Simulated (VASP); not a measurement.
# From one sheet to two: 1T-BiTeI monolayer, part 2 of 8

What are the lattice, gap and band positions of 1T-BiTeI monolayer, and what does a second sheet change?

VASP 6.6.1, plane waves and PAW; the level of theory is named at each step.

So far: The starting structure; Relaxing the monolayer.

## Step 2: Relaxing the monolayer (continued)

Level of this step: r2SCAN with rVV10; plane waves and PAW (Bi, Te, I) (VASP).

OUTCAR, selected parts (step 2):

```text
ion  position               nearest neighbor table
   1  0.000  0.000  0.494-   2 3.07   2 3.07   2 3.07   3 3.30   3 3.30   3 3.30
   2  0.333  0.667  0.417-   1 3.07   1 3.07   1 3.07
   3  0.667  0.333  0.589-   1 3.30   1 3.30   1 3.30

  LATTYP: Found a hexagonal cell.
 ALAT       =     4.4200000000
 C/A-ratio  =     4.9773755656

 Subroutine GETGRP returns: Found  6 space group operations
 (whereof  6 operations were pure point group operations)

The static configuration has the point symmetry C_3v.

 Found     12 irreducible k-points:

   k-points           NKPTS =     12   k-points in BZ     NKDIM =     12   number of bands    NBANDS=     15

   dimension x,y,z NGX =    20 NGY =   20 NGZ =  108
   dimension x,y,z NGXF=    40 NGYF=   40 NGZF=  216

   ENCUT  =  350.0 eV  25.72 Ry    5.07 a.u.   6.74  6.74 33.56*2*pi/ulx,y,z

   NELECT =      18.0000    total number of electrons

 k-points in reciprocal lattice and weights: Automatic mesh
   0.00000000  0.00000000  0.00000000       0.012
   0.11111111  0.00000000  0.00000000       0.074
   0.22222222 -0.00000000  0.00000000       0.074
   0.33333333  0.00000000  0.00000000       0.074
   0.44444444 -0.00000000  0.00000000       0.074
   0.11111111  0.11111111  0.00000000       0.074
   0.22222222  0.11111111  0.00000000       0.148
   0.33333333  0.11111111  0.00000000       0.148
   0.44444444  0.11111111  0.00000000       0.074
   0.22222222  0.22222222  0.00000000       0.074
   0.33333333  0.22222222  0.00000000       0.148
   0.33333333  0.33333333  0.00000000       0.025

 dipolmoment           0.000000      0.000000      0.032781 electrons x Angstroem

 average (electrostatic) potential at core
       1 -74.5459       2-101.2950       3-102.9075

 E-fermi :  -2.8970

 k-point     1 :       0.0000    0.0000    0.0000
  band No.  band energies     occupation
    ...
      5      -4.1600      2.00000
      6      -4.1600      2.00000
      7      -3.4931      2.00000
      8      -3.4931      2.00000
      9      -3.4717      2.00000
     10      -1.1486      0.00000
     11      -0.5777      0.00000
     12      -0.5777      0.00000
     13       2.6146      0.00000
     14       3.0333      0.00000
    ...

 k-point     2 :       0.1111    0.0000    0.0000
  band No.  band energies     occupation
    ...
      5      -4.6118      2.00000
      6      -4.3826      2.00000
      7      -3.9968      2.00000
      8      -3.5061      2.00000
      9      -3.0652      2.00000
     10      -0.8535      0.00000
     11      -0.3803      0.00000
     12      -0.3504      0.00000
     13       2.7757      0.00000
     14       3.1289      0.00000
    ...

 k-point     3 :       0.2222   -0.0000    0.0000
  band No.  band energies     occupation
    ...
      5      -5.0869      2.00000
      6      -4.8085      2.00000
      7      -4.2727      2.00000
      8      -3.6033      2.00000
      9      -3.2233      2.00000
     10      -0.6470      0.00000
     11       0.0069      0.00000
     12       0.3926      0.00000
     13       2.8449      0.00000
     14       3.3276      0.00000
    ...

  Total        0.0204723      0.0204723     -0.0076026     -0.0000000      0.0000000      0.0000000
  in kB        0.0907140      0.0907140     -0.0336876     -0.0000000      0.0000000      0.0000000
  external PRESSURE =       0.0492468 kB  Pullay stress =       0.0000000 kB

  energy-cutoff  :      350.00
  volume of cell :      361.58
      direct lattice vectors                 reciprocal lattice vectors
     4.356374948  0.000000000  0.000000000     0.229548653  0.132529976  0.000000000
    -2.178187474  3.772731373  0.000000000    -0.000000000  0.265059953  0.000000000
     0.000000000  0.000000000 22.000000000     0.000000000  0.000000000  0.045454545

 POSITION                                       TOTAL-FORCE (eV/Angst)
 -----------------------------------------------------------------------------------
      2.17819      3.77273     10.88165         0.000000     -0.000000     -0.007139
     -0.00000      2.51515      9.16644        -0.000000      0.000000      0.000942
      2.17819      1.25758     12.95191        -0.000000      0.000000      0.006197
 -----------------------------------------------------------------------------------
    total drift:                                0.000005     -0.000003     -0.002151

  FREE ENERGIE OF THE ION-ELECTRON SYSTEM (eV)
  ---------------------------------------------------
  free  energy   TOTEN  =      -108.8011614661 eV

  energy  without entropy=     -108.8011614661  energy(sigma->0) =     -108.80116147

 reached required accuracy - stopping structural energy minimisation

 vacuum level on the upper side and lower side of the slab         3.205         2.842

 total charge
# of ion       s       p       d       tot
------------------------------------------
    1        1.780   1.491   0.134   3.406
    2        1.392   1.984   0.019   3.396
    3        1.516   2.792   0.013   4.321
--------------------------------------------------
tot          4.689   6.268   0.165  11.122

[... 3 further parts left out ...]
```

CONTCAR:

```
BiTeI
   1.00000000000000
     4.3563749477487903    0.0000000000000000    0.0000000000000000
    -2.1781874738743952    3.7727313731345165    0.0000000000000000
     0.0000000000000000    0.0000000000000000   22.0000000000000000
  Bi              Te              I
     1     1     1
Direct
     1.0000000000000000    1.0000000000000000    0.4946205221482171
     0.3333333332999970    0.6666666667000030    0.4166561564327836
     0.6666666667000030    0.3333333332999970    0.5887233214189992
```

The gap is read on the k-mesh alone, so it is an upper bound where the band edges lie off the mesh. The PAW data sets were made with PBE, which is usual practice but a small mismatch for other functionals. The data set Bi keeps the semicore shell frozen, which is cheaper and a little less accurate. The run keeps the 6 symmetry operations of its start, so it cannot find a distortion of lower symmetry.

The steps of the relaxation:

| step | energy less that of the first step (eV) | largest force (eV/Å) | pressure (GPa) | volume (Å³) |
| --- | --- | --- | --- | --- |
| 1 | 0.0000 | 0.2314 | -0.37 | 372.22 |
| 2 | -0.0148 | 0.1406 | -0.04 | 363.27 |
| 3 | -0.0150 | 0.1453 | 0.00 | 362.08 |
| 4 | -0.0150 | 0.1458 | 0.01 | 361.88 |
| 5 | -0.0159 | 0.0583 | 0.01 | 361.70 |
| 6 | -0.0161 | 0.0071 | 0.00 | 361.58 |

| cell as run | before | after | change |
| --- | --- | --- | --- |
| a (Å) | 4.420 | 4.356 | -1.4 % |
| b (Å) | 4.420 | 4.356 | -1.4 % |

The atoms that moved most (Å, along periodic axes as changes of fractional coordinates times the final cell, across vacuum about the mean position):

| atom | dx | dy | dz | length |
| --- | --- | --- | --- | --- |
| Bi1 | 0.000 | 0.000 | 0.015 | 0.015 |
| I3 | 0.000 | 0.000 | -0.015 | 0.015 |

The relaxed structure:

```xyz
3
Lattice="4.3564 0.0000 0.0000 -2.1782 3.7727 0.0000 0.0000 0.0000 22.0000" Properties=species:S:1:pos:R:3
Bi    0.0000    0.0000   10.8817
Te    0.0000    2.5152    9.1664
I     2.1782    1.2576   12.9519
```

This step gave:

* electronic cycles: 60
* electrons: 18
* free energy (TOTEN): -108.8012 eV
* Fermi energy: -2.897 eV
* metallic: no
* dipole moment: 0, 0, 0.03278 e·Å
* gap on the k-mesh: 1.879 eV
* least direct gap on the k-mesh: 2.212 eV

The run ended after 6 ionic steps, 0.016 eV below its first step, once forces and stress met EDIFFG = -0.015.

VASP counts the dipole in electrons times Å, so a positive number points the physical dipole along −c.

## Step 3: A second relaxation

The plane waves were chosen for the start cell, so the relaxation is repeated from its end.

File INCAR:

```
SYSTEM = BiTeI
PREC = Normal
ENCUT = 350
EDIFF = 1E-06
NELM = 120
ISMEAR = 0
SIGMA = 0.03
LREAL = .FALSE.
ALGO = Normal
METAGGA = R2SCAN
LUSE_VDW = .TRUE.
IVDW_NL = 2
BPARAM = 11.95
CPARAM = 0.0093
LASPH = .TRUE.
NBANDS = 15
LORBIT = 11
LWAVE = .FALSE.
LCHARG = .FALSE.
KPAR = 4
IBRION = 2
NSW = 30
ISIF = 3
EDIFFG = -0.015
POTIM = 0.4
IDIPOL = 3
LDIPOL = .TRUE.
DIPOL = 0.5 0.5 0.5
LATTICE_CONSTRAINTS = .TRUE. .TRUE. .FALSE.
```

File POSCAR:

```
BiTeI
1.0
    4.3563749477      0.0000000000      0.0000000000
   -2.1781874739      3.7727313731      0.0000000000
    0.0000000000      0.0000000000     22.0000000000
Bi Te I
1 1 1
Direct
    0.0000000000      0.0000000000      0.4946205221
    0.3333333333      0.6666666667      0.4166561564
    0.6666666667      0.3333333333      0.5887233214
```

File KPOINTS:

```
Automatic mesh
0
Gamma
9 9 1
0 0 0
```

Potentials, in the order of the species: Bi, Te and I (PBE family, release 64).

Started as:

```sh
$ mpirun -np 4 vasp_std
```

The program printed:

```text
[banner, memory and clock lines left out]
running    4 mpi-ranks, on    1 nodes
 distrk:  each k-point on    1 cores,    4 groups
 distr:  one band on    1 cores,    1 groups

 POSCAR found type information on POSCAR BiTeI
 POSCAR found :  3 types and       3 ions
 [... a notice as in an earlier step ...]

 [... a notice as in an earlier step ...]

 LDA part: xc-table for (None), standard interpolation
 POSCAR, INCAR and KPOINTS ok, starting setup
 FFT: planning ... GRIDC
 FFT: planning ... GRID_SOFT
 FFT: planning ... GRID
 WAVECAR not read
 entering main loop
       N       E                     dE             d eps       ncg     rms          rms(c)
Total rVV10 correction in eV:      0.8537658    31.6713302
Total rVV10 correction in eV:      0.8537658    31.6713302
Total rVV10 correction in eV:      0.8537658    31.6713302
Total rVV10 correction in eV:      0.8537658    31.6713302
DAV:   1     0.620244453457E+01    0.62024E+01   -0.42001E+03   360   0.592E+02
DAV:   2    -0.999030051678E+02   -0.10611E+03   -0.10119E+03   614   0.123E+02
DAV:   3    -0.111272642168E+03   -0.11370E+02   -0.11317E+02   409   0.507E+01
DAV:   4    -0.111581633294E+03   -0.30899E+00   -0.30884E+00   527   0.103E+01
DAV:   5    -0.111588934767E+03   -0.73015E-02   -0.73014E-02   545   0.162E+00    0.509E+00
Total rVV10 correction in eV:      0.8594004    31.6720225
Total rVV10 correction in eV:      0.8594004    31.6720225
Total rVV10 correction in eV:      0.8594004    31.6720225
Total rVV10 correction in eV:      0.8594004    31.6720225
DAV:   6    -0.108739194350E+03    0.28497E+01   -0.78927E-01   528   0.568E+00    0.436E+00
Total rVV10 correction in eV:      0.8630476    31.6722544
Total rVV10 correction in eV:      0.8630476    31.6722544
Total rVV10 correction in eV:      0.8630476    31.6722544
Total rVV10 correction in eV:      0.8630476    31.6722544
DAV:   7    -0.108788018164E+03   -0.48824E-01   -0.26976E-01   507   0.296E+00    0.175E+00
Total rVV10 correction in eV:      0.8650010    31.6715682
Total rVV10 correction in eV:      0.8650010    31.6715682
Total rVV10 correction in eV:      0.8650010    31.6715682
Total rVV10 correction in eV:      0.8650010    31.6715682
DAV:   8    -0.108799662404E+03   -0.11644E-01   -0.57651E-02   388   0.155E+00    0.669E-01
Total rVV10 correction in eV:      0.8653178    31.6715684
Total rVV10 correction in eV:      0.8653178    31.6715684
Total rVV10 correction in eV:      0.8653178    31.6715684
Total rVV10 correction in eV:      0.8653178    31.6715684
Total rVV10 correction in eV:      0.8662359    31.6714544
Total rVV10 correction in eV:      0.8662359    31.6714544
Total rVV10 correction in eV:      0.8662359    31.6714544
Total rVV10 correction in eV:      0.8662359    31.6714544
DAV:  10    -0.108800290699E+03   -0.28340E-03   -0.12643E-03   437   0.238E-01    0.150E-01
Total rVV10 correction in eV:      0.8662617    31.6713999
Total rVV10 correction in eV:      0.8662617    31.6713999
Total rVV10 correction in eV:      0.8662617    31.6713999
Total rVV10 correction in eV:      0.8662617    31.6713999
DAV:  11    -0.108800338078E+03   -0.47379E-04   -0.26949E-04   423   0.886E-02    0.455E-02
Total rVV10 correction in eV:      0.8663587    31.6713736
Total rVV10 correction in eV:      0.8663587    31.6713736
Total rVV10 correction in eV:      0.8663587    31.6713736
Total rVV10 correction in eV:      0.8663587    31.6713736
DAV:  12    -0.108800393991E+03   -0.55912E-04   -0.35195E-05   504   0.408E-02    0.225E-02
Total rVV10 correction in eV:      0.8664772    31.6713414
Total rVV10 correction in eV:      0.8664772    31.6713414
Total rVV10 correction in eV:      0.8664772    31.6713414
Total rVV10 correction in eV:      0.8664772    31.6713414
DAV:  13    -0.108800471750E+03   -0.77760E-04   -0.15694E-05   472   0.267E-02    0.675E-03
Total rVV10 correction in eV:      0.8665245    31.6713281
Total rVV10 correction in eV:      0.8665245    31.6713281
Total rVV10 correction in eV:      0.8665245    31.6713281
Total rVV10 correction in eV:      0.8665245    31.6713281
DAV:  14    -0.108800520750E+03   -0.48999E-04   -0.33621E-06   493   0.127E-02    0.237E-03
Total rVV10 correction in eV:      0.8665384    31.6713239
Total rVV10 correction in eV:      0.8665384    31.6713239
Total rVV10 correction in eV:      0.8665384    31.6713239
Total rVV10 correction in eV:      0.8665384    31.6713239
DAV:  15    -0.108800546297E+03   -0.25547E-04   -0.55555E-07   390   0.605E-03    0.183E-03
Total rVV10 correction in eV:      0.8665508    31.6713214
Total rVV10 correction in eV:      0.8665508    31.6713214
Total rVV10 correction in eV:      0.8665508    31.6713214
Total rVV10 correction in eV:      0.8665508    31.6713214
DAV:  16    -0.108800594466E+03   -0.48168E-04   -0.11091E-06   409   0.776E-03    0.118E-03
Total rVV10 correction in eV:      0.8665435    31.6713211
Total rVV10 correction in eV:      0.8665435    31.6713211
Total rVV10 correction in eV:      0.8665435    31.6713211
Total rVV10 correction in eV:      0.8665435    31.6713211
DAV:  17    -0.108800642684E+03   -0.48218E-04   -0.16320E-06   443   0.782E-03    0.165E-03
Total rVV10 correction in eV:      0.8665314    31.6713225
Total rVV10 correction in eV:      0.8665314    31.6713225
Total rVV10 correction in eV:      0.8665314    31.6713225
Total rVV10 correction in eV:      0.8665314    31.6713225
DAV:  18    -0.108800649326E+03   -0.66419E-05   -0.25863E-07   404   0.432E-03    0.131E-03
Total rVV10 correction in eV:      0.8665287    31.6713244
Total rVV10 correction in eV:      0.8665287    31.6713244
Total rVV10 correction in eV:      0.8665287    31.6713244
Total rVV10 correction in eV:      0.8665287    31.6713244
DAV:  19    -0.108800650003E+03   -0.67715E-06   -0.48536E-08   376   0.201E-03
Total rVV10 correction in eV:      0.8665182    31.6713271
Total rVV10 correction in eV:      0.8665182    31.6713271
Total rVV10 correction in eV:      0.8665182    31.6713271
Total rVV10 correction in eV:      0.8665182    31.6713271
Total rVV10 correction in eV:      0.8665224    31.6713261
Total rVV10 correction in eV:      0.8665224    31.6713261
Total rVV10 correction in eV:      0.8665224    31.6713261
Total rVV10 correction in eV:      0.8665224    31.6713261
   1 F= -.10880065E+03 E0= -.10880065E+03  d E =-.108801E+03
 curvature:   0.00 expect dE= 0.000E+00 dE for cont linesearch  0.000E+00
 trial: gam= 0.00000 g(F)=  0.335E-05 g(S)=  0.999E-05 ort = 0.000E+00 (trialstep = 0.100E+01)
 search vector abs. value=  0.133E-04
 reached required accuracy - stopping structural energy minimisation
```

Run time: 53 s. Hardware: 4 MPI ranks of Intel Xeon 6975P-C (Granite Rapids), shared host; peak memory 1.6 GiB; 3.5 min of CPU time.

OUTCAR, selected parts (step 3):

```text
  LATTYP: Found a hexagonal cell.
 ALAT       =     4.3563749477
 C/A-ratio  =     5.0500703599

The static configuration has the point symmetry C_3v.

 Found     12 irreducible k-points:

   ENCUT  =  350.0 eV  25.72 Ry    5.07 a.u.   6.65  6.65 33.56*2*pi/ulx,y,z

   NELECT =      18.0000    total number of electrons

 dipolmoment           0.000000      0.000000      0.032740 electrons x Angstroem

 E-fermi :  -2.8952

 k-point     1 :       0.0000    0.0000    0.0000
  band No.  band energies     occupation
    ...
      5      -4.1600      2.00000
      6      -4.1600      2.00000
      7      -3.4931      2.00000
      8      -3.4931      2.00000
      9      -3.4717      2.00000
     10      -1.1485      0.00000
     11      -0.5777      0.00000
     12      -0.5777      0.00000
     13       2.6166      0.00000
     14       3.0397      0.00000
    ...

 k-point     2 :       0.1111    0.0000    0.0000
  band No.  band energies     occupation
    ...
      5      -4.6118      2.00000
      6      -4.3826      2.00000
      7      -3.9968      2.00000
      8      -3.5061      2.00000
      9      -3.0652      2.00000
     10      -0.8535      0.00000
     11      -0.3803      0.00000
     12      -0.3504      0.00000
     13       2.7776      0.00000
     14       3.1333      0.00000
    ...

  Total        0.0197048      0.0197048     -0.0082705     -0.0000000      0.0000000     -0.0000000
  in kB        0.0873130      0.0873130     -0.0366471     -0.0000000      0.0000000     -0.0000000
  external PRESSURE =       0.0459929 kB  Pullay stress =       0.0000000 kB

  energy-cutoff  :      350.00
  volume of cell :      361.58
      direct lattice vectors                 reciprocal lattice vectors
     4.356374948  0.000000000  0.000000000     0.229548653  0.132529976  0.000000000
    -2.178187474  3.772731373  0.000000000     0.000000000  0.265059953  0.000000000
     0.000000000  0.000000000 22.000000000     0.000000000  0.000000000  0.045454545

 POSITION                                       TOTAL-FORCE (eV/Angst)
 -----------------------------------------------------------------------------------
      0.00000      0.00000     10.88165        -0.000000      0.000000     -0.006989
     -0.00000      2.51515      9.16644         0.000000      0.000000      0.000900
      2.17819      1.25758     12.95191         0.000000     -0.000000      0.006089
 -----------------------------------------------------------------------------------
    total drift:                                0.000007     -0.000002     -0.002381

  FREE ENERGIE OF THE ION-ELECTRON SYSTEM (eV)
  ---------------------------------------------------
  free  energy   TOTEN  =      -108.8006500027 eV

  energy  without entropy=     -108.8006500027  energy(sigma->0) =     -108.80065000

 vacuum level on the upper side and lower side of the slab         3.174         2.810

 total charge
# of ion       s       p       d       tot
------------------------------------------
    1        1.780   1.491   0.134   3.406
    2        1.393   1.984   0.019   3.396
    3        1.516   2.792   0.013   4.321
--------------------------------------------------
tot          4.689   6.268   0.165  11.123

[... 4 parts as in an earlier step ...]

[... 7 further parts left out ...]
```

Little changed from the start: no atom moved by 0.005 Å and no cell edge by 0.1 %.

Numbers from this step:

```
electronic cycles   : 19
free energy (TOTEN) : -108.8007 eV
Fermi energy        : -2.895 eV
dipole moment       : 0, 0, 0.03274 e·Å
gap on the k-mesh   : 1.880 eV
```

The start already met the threshold, so nothing moved.

(Continued in part 3 of 8.)

[Lines on the potential files, build, host, timing and source positions are cut from VASP's logs without a mark.]

[Logs are printed without paths, hosts, clocks, repeated set-up lines and the standing remarks that a program may print on its own settings, such as how far it seeks lower states.]

[Hosts, paths, dates, database ids (printed as entryN), source tags and the programs' standing remarks are cut or masked in the printed files.]

[Runs that stopped without an error message from VASP are left out.]

[In band tables of VASP the shares of atoms and orbitals are scaled to a sum of 1 inside the atoms' spheres.]
